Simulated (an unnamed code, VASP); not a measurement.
## CaMgB10O17 (borate glass) in two plane-wave programs

Wanted: the spread between two codes on one cell, functional and k mesh. Of the first pair: The structure shown is the start of the unnamed-code relaxation below; VASP solves that cell, so the two are compared at the walk's first step.

Method: plane waves, with VASP 6.6.1 beside it; PBE, in the unnamed code.

**1. The starting structure**

The cell holds 29 atoms: 10 B, 1 Ca, 1 Mg and 17 O. Its edges and angles: a = 7.041 Å, b = 7.041 Å, c = 7.041 Å, α = 90.0°, β = 90.0°, γ = 90.0°. As first built, before any earlier steps moved the atoms or strained the cell (in the runner's words): kind borate glass; units_of_the_quenched_model {'B2O3': 5, 'CaO': 1, 'MgO': 1}; melt_K 3000; rate_K_ps 20; atoms 29.

**2. The unnamed code: relaxation, PBE**

The unnamed code runs on its PAW soft_1 files.

The two programs are compared at the cell with which this relaxation starts, whose forces are those of its first step.

Input file input.yaml:

```yaml
crystal:
  lattice:
    - [7.0406, 0.0, 0.0]
    - [0.0, 7.0406, 0.0]
    - [0.0, 0.0, 7.0406]
  atoms:
    - { symbol: B, position: [0.318753, 0.192176, 0.332434] }
    - { symbol: B, position: [0.176021, 0.510882, 0.862973] }
    - { symbol: B, position: [0.746005, 0.695585, 0.604451] }
    - { symbol: B, position: [0.460452, 0.244491, 0.974764] }
    - { symbol: B, position: [0.33669, 0.040619, 0.680986] }
    - { symbol: B, position: [0.765599, 0.35164, 0.798373] }
    - { symbol: B, position: [0.181473, 0.52071, 0.470036] }
    - { symbol: B, position: [0.950712, 0.010207, 0.726629] }
    - { symbol: B, position: [0.012413, 0.695893, 0.164414] }
    - { symbol: B, position: [0.949888, 0.0532, 0.260402] }
    - { symbol: Ca, position: [0.642958, 0.422773, 0.296687] }
    - { symbol: Mg, position: [0.584261, 0.960395, 0.310237] }
    - { symbol: O, position: [0.307706, 0.379843, 0.931883] }
    - { symbol: O, position: [0.314599, 0.391408, 0.398252] }
    - { symbol: O, position: [0.931261, 0.877452, 0.168045] }
    - { symbol: O, position: [0.063094, 0.614288, 0.339711] }
    - { symbol: O, position: [0.796591, 0.136779, 0.348884] }
    - { symbol: O, position: [0.639764, 0.720512, 0.439507] }
    - { symbol: O, position: [0.148129, 0.988862, 0.715195] }
    - { symbol: O, position: [0.453794, 0.091543, 0.832039] }
    - { symbol: O, position: [0.128863, 0.131199, 0.283005] }
    - { symbol: O, position: [0.880578, 0.193072, 0.76435] }
    - { symbol: O, position: [0.059467, 0.603957, 0.995104] }
    - { symbol: O, position: [0.443231, 0.170456, 0.167999] }
    - { symbol: O, position: [0.391555, 0.07264, 0.492206] }
    - { symbol: O, position: [0.167408, 0.543692, 0.666789] }
    - { symbol: O, position: [0.645619, 0.346329, 0.957013] }
    - { symbol: O, position: [0.759801, 0.5111, 0.679447] }
    - { symbol: O, position: [0.833767, 0.854106, 0.686695] }
  symmetry: { detect: false }
kpoints:
  mp_grid: { grid: [2, 2, 2] }
scf:
  occupations: { method: fermi_dirac, width: 0.05 }
hamiltonian:
  xc: pbe
  pseudopotentials: { kind: paw, paw: { folder: soft_1 } }
output:
  forces: true
  stress: true
relax:
  f_tol: 0.04
  max_steps: 160
  escape_saddle: false
  cell: { stress_tol: 0.4, fix: [] }
```

Launch:

```sh
> dft run input.yaml --threads 4 --pin off --max-ram 14336MiB --backend cpu --events-out ev --progress --plain --runs-dir out
```

Numbers of over 12 decimals in the logs are rounded to 6 here.

What it wrote:

```text
Engine: dft, aarch64-unknown-linux-gnu
Pseudopotentials: kind: paw
Pseudopotential: B, paw, valence charge 3, recommended cutoff 420 eV (normal), soft_1/B.paw
Pseudopotential: Ca, paw, valence charge 10, recommended cutoff 420 eV (normal), soft_1/Ca.paw
Pseudopotential: Mg, paw, valence charge 10, recommended cutoff 420 eV (normal), soft_1/Mg.paw
Pseudopotential: O, paw, valence charge 6, recommended cutoff 420 eV (normal), soft_1/O.paw
Functional definition: PBE
  parameter kappa = 0.804
  parameter beta = 0.066725
  exchange = pbe_x(kappa = kappa, mu = beta*pi^2/3)
  correlation = pbe_c(beta = beta)
Crystal: 29 atoms, lattice volume = 349.003 Å³
Basis set: ecut = 420 eV, 6859 PW (Γ), exchange–correlation on 96×96×96 points (8 copies of the dense FFT grid, shifted against one another)
Bands: 105, of which v1, the nominal top of the filled ones, is band 76 counted from 1 (75 counted from 0)
Symmetry: 1 space group operations
k-points: 8
Non-local potential: B, projectors of the file, l = 0: 2, l = 1: 2, l = 2: 1
Non-local potential: Ca, projectors of the file, l = 0: 3, l = 1: 2, l = 2: 2
Non-local potential: Mg, projectors of the file, l = 0: 3, l = 1: 2, l = 2: 1
Non-local potential: O, projectors of the file, l = 0: 2, l = 1: 2, l = 2: 1
PAW form: soft (Blöchl's): semilocal exchange-correlation on the pseudo side does not see the compensation charge
PAW one-centre angular grid: B, 110 points (default); XC on 64 Gauss nodes
PAW one-centre angular grid: Ca, 110 points (default); XC on 64 Gauss nodes
PAW one-centre angular grid: Mg, 110 points (default); XC on 64 Gauss nodes
PAW one-centre angular grid: O, 110 points (default); XC on 64 Gauss nodes
Initial density: superposition of atomic densities (chi_scale 0.1, normalization cell, long waves kept (reshape's long-wave potential 0.46 eV rms))
Initial wavefunctions: pseudopotential atomic-orbital guess
Functional: x = pbe(κ = 0.804, μ = 0.219515), c = pbe(β = 0.066725)
SCF iter   1: F=—  HF=-14984.391637 eV  |F-HF|=—  |Δ(HF+E_count)|=         —  Δρ=1.03e-1  dr2=3.96e1  ethr=3.10e-3  ⟨swp⟩=9.0  Hψ=4633  notcnv=0  defer=88
preconditioner: auto → Resta (q_TF=auto, 2.375 Å⁻¹)  ε∞=3.2  [insulator: Δε(μ)=1.394 eV  Ē_g=15.562 eV  σ=0.050 eV  W_gap=1.00  n_scr=80 (ndim 8)  ℏωp=23.2 eV  f_vac=0.081  D(μ)=0.00/eV (n_scr^D=0)  ε∞_Penn≈3.2]
SCF iter   2: F=—  HF=-14973.673750 eV  |F-HF|=—  |Δ(HF+E_count)|=    1.07e1  Δρ=4.12e-2  dr2=7.03e0  ethr=3.10e-3  ⟨swp⟩=4.0  Hψ=1705  notcnv=0  defer=176
SCF iter   3: F=—  HF=-14971.897362 eV  |F-HF|=—  |Δ(HF+E_count)|=    1.78e0  Δρ=1.68e-2  dr2=1.55e0  ethr=3.10e-3  ⟨swp⟩=3.8  Hψ=2115  notcnv=0  defer=163
SCF iter   4: F=—  HF=-14971.523464 eV  |F-HF|=—  |Δ(HF+E_count)|=   3.74e-1  Δρ=4.84e-3  dr2=9.43e-2  ethr=1.02e-3  ⟨swp⟩=3.9  Hψ=1700  notcnv=0  defer=173
SCF iter   5: F=—  HF=-14971.549046 eV  |F-HF|=—  |Δ(HF+E_count)|=   2.56e-2  Δρ=3.25e-3  dr2=3.07e-2  ethr=6.21e-5  ⟨swp⟩=2.8  Hψ=1205  notcnv=0  defer=173
SCF iter   6: F=—  HF=-14971.550981 eV  |F-HF|=—  |Δ(HF+E_count)|=   1.93e-3  Δρ=9.71e-4  dr2=3.93e-3  ethr=2.02e-5  ⟨swp⟩=2.0  Hψ=1163  notcnv=0  defer=173
SCF iter   7: F=—  HF=-14971.555512 eV  |F-HF|=—  |Δ(HF+E_count)|=   4.53e-3  Δρ=3.14e-4  dr2=3.90e-4  ethr=2.59e-6  ⟨swp⟩=2.0  Hψ=1156  notcnv=0  defer=173
SCF iter   8: F=—  HF=-14971.555900 eV  |F-HF|=—  |Δ(HF+E_count)|=   3.88e-4  Δρ=1.85e-4  dr2=1.08e-4  ethr=2.56e-7  ⟨swp⟩=2.0  Hψ=1218  notcnv=0  defer=173
SCF iter   9: F=—  HF=-14971.555934 eV  |F-HF|=—  |Δ(HF+E_count)|=   3.40e-5  Δρ=3.46e-5  dr2=6.31e-6  ethr=7.13e-8  ⟨swp⟩=2.0  Hψ=1199  notcnv=0  defer=173
SCF iter  10: F=—  HF=-14971.556298 eV  |F-HF|=—  |Δ(HF+E_count)|=   3.64e-4  Δρ=2.58e-5  dr2=1.96e-6  ethr=4.15e-9  ⟨swp⟩=2.0  Hψ=1402  notcnv=0  defer=173
SCF iter  11: F=—  HF=-14971.556298 eV  |F-HF|=—  |Δ(HF+E_count)|=   1.98e-7  Δρ=8.45e-6  dr2=2.31e-7  ethr=1.29e-9  ⟨swp⟩=2.0  Hψ=1119  notcnv=0  defer=173
SCF iter  12: F=-14971.556298 eV  HF=-14971.556298 eV  |F-HF|=2.52e-8  |Δ(HF+E_count)|=   2.08e-7  Δρ=2.59e-6  dr2=2.41e-8  ethr=6.58e-11  ⟨swp⟩=4.0  Hψ=2679  notcnv=0
SCF 1 converged in 12 iterations: F = -14971.556298 eV  dr2 = 2.41e-8
  greatest PAW one-centre occupation: 1.000 electrons in one spin orbital (limit 2), on the Mg atom at site 11 (counted from 0), in its partial waves of l = 0
relax step   1: F+E_penalty+E_count = -14971.55629846 eV  Δ(F+E_penalty+E_count) = +0.000e0 eV  max|allowed force component| = 3.733e0 eV/Å  Δτ_max = 0.0000 Å  P = -6.945 GPa  Ω = 349.003 Å³  (12 SCF iters, dr2 threshold 1.00e-7 eV, accepted)
[...]
relax step  27: F+E_penalty+E_count = -14974.21482174 eV  Δ(F+E_penalty+E_count) = -1.357e-3 eV  max|allowed force component| = 3.466e-2 eV/Å  Δτ_max = 0.0152 Å  P = -0.001 GPa  Ω = 327.769 Å³  energy of the carried Pulay correction = +5.056e-2 eV  (8 SCF iters, accepted)
[...]
relax step  28: F+E_penalty+E_count = -14974.19563596 eV  Δ(F+E_penalty+E_count) = +1.919e-2 eV  max|allowed force component| = 3.448e-2 eV/Å  Δτ_max = 0.0000 Å  P = -0.147 GPa  Ω = 327.769 Å³  stress off target by 3.02e-1 GPa  SCF on the basis re-selected at this cell (its energy is not comparable with the rows above)  (5 SCF iters)
basis re-selected at this cell: Δ(F+E_penalty+E_count) = +1.919e-2 eV, ΔP = -0.145 GPa vs the last step (what re-selecting the basis moved, of the pressure what is left beyond the Pulay correction that the steps carried, after the strain that the cell walked since its last selection, with what the two solves' SCF thresholds leave and, on support functions, any second-order correction that the steps lacked; it is no measure of the basis error at this ecutwfc). The dense FFT grid was sized anew with the basis: this SCF ran on 48×48×45 points, the steps before it on 48×48×48, so part of this shift can come from that change (see relax.cell in the input reference). [rest of the remark cut]
SCF converged after 5 iterations
Free energy (F): -14974.195636 eV
Harris-Foulkes:  -14974.195636 eV  (|F-HF|=3.87e-9)
Internal energy: -14974.195636 eV  (E = F + TS)
E sigma→0 (E₀):  -14974.195636 eV
Fermi energy:    5.111050 eV
--- Per-component energies (eV) ---
  E_band       = -1190.179502
  E_kinetic    = 3708.784549
  E_local      = -12113.944029  (includes V_loc(G=0)·N_el)
  E_nonlocal   = 1264.481486
  E_hartree    = 4484.902361
  E_xc         = -1690.340909
  E_vxc        = -2118.989776  (∫ρ·V_xc dr)
  E_paw        = -4731.335035  (= ΣΔE_a)
  E_vpaw       = -900.328146  (= ΣTr[D̂ρ^β])
  E_aug_tail   = 0.013551  (compensation charges beyond the density's cutoff)
  E_ewald      = -5896.757610
  E_smearing   = -0.000000  (= −TS)
  E_closure    = -0.000000  (closes the sum)
  Σ components = -14974.195636   (vs F -14974.195636, Δ=0.00e0)
--- Forces (eV/Å), atoms counted from 1 ---
  atom   1  B     -0.00399076    -0.00823394     0.00346213
  atom   2  B      0.00248797    -0.00012167    -0.00502354
  atom   3  B      0.01168588     0.00556330    -0.00095577
  atom   4  B      0.01206879     0.00713940    -0.00488250
  atom   5  B      0.00628049     0.00738986    -0.01227674
  atom   6  B     -0.00863270    -0.00414870     0.01146329
  atom   7  B     -0.00627219     0.01023071    -0.00081919
  atom   8  B     -0.00179391     0.00861395    -0.01516608
  atom   9  B      0.00111979     0.00751987    -0.00758633
  atom  10  B     -0.01342665     0.00228931     0.01287295
  atom  11  Ca     0.00760648    -0.01732532    -0.01127868
  atom  12  Mg     0.00047383     0.02226049    -0.00375169
  atom  13  O      0.00347249    -0.00855408     0.01116248
  atom  14  O      0.00208239     0.00404502     0.00486394
  atom  15  O      0.00077479    -0.00726024     0.00932510
  atom  16  O     -0.00123362    -0.01069678    -0.00101489
  atom  17  O     -0.00043245    -0.00403622    -0.01329069
  atom  18  O      0.00316297    -0.01661356     0.02294499
  atom  19  O     -0.02201119    -0.00561274     0.03447671
  atom  20  O     -0.00053314    -0.00287265    -0.00242413
  atom  21  O      0.01892458     0.00309839     0.00064128
  atom  22  O      0.01129478     0.00265564    -0.00705998
  atom  23  O     -0.00732012     0.00734611    -0.00486518
  atom  24  O      0.00044228     0.00797726     0.01032132
  atom  25  O      0.00162794     0.00094776    -0.00670575
  atom  26  O      0.00236571    -0.00002107    -0.00370523
  atom  27  O     -0.01686220    -0.00636166    -0.00777965
  atom  28  O     -0.00794209     0.00496268    -0.00448188
  atom  29  O      0.00458133    -0.01017554    -0.00847607
  max |Σ_I F_I| component: 9.77e-6 eV/Å
--- Stress (GPa, compression-positive) ---
       -0.004217      -0.107959      -0.022718
       -0.107968      -0.197247       0.071848
       -0.022723       0.071855      -0.238306
  P = ⅓ Tr σ = -0.1466 GPa (-1.466 kbar)
--- Relaxed structure (27 steps of the walk, 23 accepted, 1 SCFs on fresh bases) ---
  F+E_penalty+E_count = -14974.19563596 eV   max|allowed force component| = 3.448e-2 eV/Å   (the final SCF, on the basis selected at the relaxed cell)
  cell:  # Å, volume = 327.7685 Å³
    - [7.168376, -0.164610, -0.017883]
    - [-0.164610, 6.833078, 0.164217]
    - [-0.017883, 0.164217, 6.699280]
  atoms:
    - { symbol: B, position: [0.274924, 0.198012, 0.341318] }
    - { symbol: B, position: [0.236279, 0.569365, 0.853851] }
    - { symbol: B, position: [0.751959, 0.645077, 0.604973] }
    - { symbol: B, position: [0.401967, 0.242211, 0.967402] }
    - { symbol: B, position: [0.254262, 0.053453, 0.685795] }
    - { symbol: B, position: [0.714913, 0.300562, 0.788992] }
    - { symbol: B, position: [0.295835, 0.565478, 0.467909] }
    - { symbol: B, position: [0.886350, -0.019291, 0.728400] }
    - { symbol: B, position: [0.152885, 0.758585, 0.161581] }
    - { symbol: B, position: [0.953194, 0.048397, 0.274845] }
    - { symbol: Ca, position: [0.659590, 0.381749, 0.285551] }
    - { symbol: Mg, position: [0.530487, 0.920301, 0.336771] }
    - { symbol: O, position: [0.269653, 0.394477, 0.941344] }
    - { symbol: O, position: [0.346557, 0.381315, 0.436284] }
    - { symbol: O, position: [1.008740, 0.864540, 0.220440] }
    - { symbol: O, position: [0.292601, 0.699103, 0.297172] }
    - { symbol: O, position: [0.769638, 0.076575, 0.304743] }
    - { symbol: O, position: [0.649441, 0.680037, 0.438505] }
    - { symbol: O, position: [0.065143, 1.050932, 0.711484] }
    - { symbol: O, position: [0.376417, 0.085599, 0.835754] }
    - { symbol: O, position: [0.080242, 0.204840, 0.293373] }
    - { symbol: O, position: [0.751278, 0.106888, 0.773046] }
    - { symbol: O, position: [0.161185, 0.711521, 0.966877] }
    - { symbol: O, position: [0.404862, 0.159026, 0.178239] }
    - { symbol: O, position: [0.323890, 0.039244, 0.493020] }
    - { symbol: O, position: [0.258402, 0.632877, 0.652031] }
    - { symbol: O, position: [0.598393, 0.350359, 0.939439] }
    - { symbol: O, position: [0.784037, 0.441952, 0.649427] }
    - { symbol: O, position: [0.837330, 0.782626, 0.719945] }
```

It took 2.3 min on 4 threads of Arm Neoverse V1, shared host; peak memory 1.1 GiB.

(Part 1 of 3 ends here.)

[Lines on the potential files, build, host, timing and source positions are cut from VASP's logs without a mark.]

[Logs are printed without paths, hosts, clocks, repeated set-up lines and the standing remarks that a program may print on its own settings, such as how far it seeks lower states.]

[Hosts, paths, dates, database ids (printed as entryN), source tags and the programs' standing remarks are cut or masked in the printed files.]

[VASP runs that did not converge can be left out without a line of their own.]
